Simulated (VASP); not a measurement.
A convergence study with VASP on HfC (rock salt): a few settings are varied, all else stays as given below, so the limit is that of these other settings. The cell's lengths are 1 % over those of the tabulated start and one atom is moved, so it is off equilibrium.

```xyz
2
Lattice="0.0000 2.3432 2.3432 2.3432 0.0000 2.3432 2.3432 2.3432 0.0000" Properties=species:S:1:pos:R:3 pbc="T T T"
Hf     0.0000     0.0000     0.0000
C      2.4038     2.3432     2.3432
```

Level of theory: PBE GGA, VASP's PBE PAW potentials (set 64) (plane waves; VASP). The last row used: 700 eV cut-off, 11×11×11 Γ-centred mesh, first-order Methfessel-Paxton smearing of 0.10 eV, potentials Hf_pv C.

| setting | E (eV/atom) | pressure (GPa) | largest force (eV/Å) | electronic steps |
|---|---|---|---|---|
| ALGO = Normal, EDIFF = 1E-2 | -10.5157 | -0.18 | 0.402 | 8 |
| ALGO = Normal, EDIFF = 1E-3 | -10.5120 | -5.48 | 0.402 | 10 |
| ALGO = Normal, EDIFF = 1E-4 | -10.5120 | -5.61 | 0.401 | 11 |
| ALGO = Normal, EDIFF = 1E-5 | -10.5120 | -5.53 | 0.401 | 12 |
| ALGO = Normal, EDIFF = 1E-6 | -10.5120 | -5.51 | 0.401 | 13 |
| ALGO = Normal, EDIFF = 1E-8 | -10.5120 | -5.51 | 0.401 | 16 |
| ALGO = Normal, EDIFF = 1E-9 | -10.5120 | -5.51 | 0.401 | 17 |
| ALGO = Fast, EDIFF = 1E-2 | -10.5127 | -4.51 | 0.399 | 9 |
| ALGO = Fast, EDIFF = 1E-3 | -10.5120 | -5.55 | 0.401 | 11 |
| ALGO = Fast, EDIFF = 1E-4 | -10.5120 | -5.58 | 0.401 | 11 |
| ALGO = Fast, EDIFF = 1E-5 | -10.5120 | -5.49 | 0.401 | 14 |
| ALGO = Fast, EDIFF = 1E-6 | -10.5120 | -5.51 | 0.401 | 15 |
| ALGO = Fast, EDIFF = 1E-7 | -10.5120 | -5.51 | 0.401 | 17 |
| ALGO = Fast, EDIFF = 1E-8 | -10.5120 | -5.51 | 0.401 | 17 |
| ALGO = Fast, EDIFF = 1E-9 | -10.5120 | -5.51 | 0.401 | 23 |
| ALGO = All, EDIFF = 1E-2 | -10.5110 | -6.02 | 0.401 | 11 |
| ALGO = All, EDIFF = 1E-3 | -10.5120 | -5.53 | 0.403 | 13 |
| ALGO = All, EDIFF = 1E-4 | -10.5120 | -5.55 | 0.402 | 14 |
| ALGO = All, EDIFF = 1E-5 | -10.5120 | -5.50 | 0.401 | 16 |
| ALGO = All, EDIFF = 1E-6 | -10.5120 | -5.50 | 0.401 | 18 |
| ALGO = All, EDIFF = 1E-7 | -10.5120 | -5.50 | 0.401 | 19 |
| ALGO = All, EDIFF = 1E-8 | -10.5120 | -5.51 | 0.401 | 20 |
| ALGO = All, EDIFF = 1E-9 | -10.5120 | -5.51 | 0.401 | 22 |

Left out are rungs that failed or repeat a setting and relaxations that didn't move; long series are thinned to 24 rows.

The compound is HfC in the rock salt structure. The cell was not relaxed at this level, it is distorted from the ideal structure.
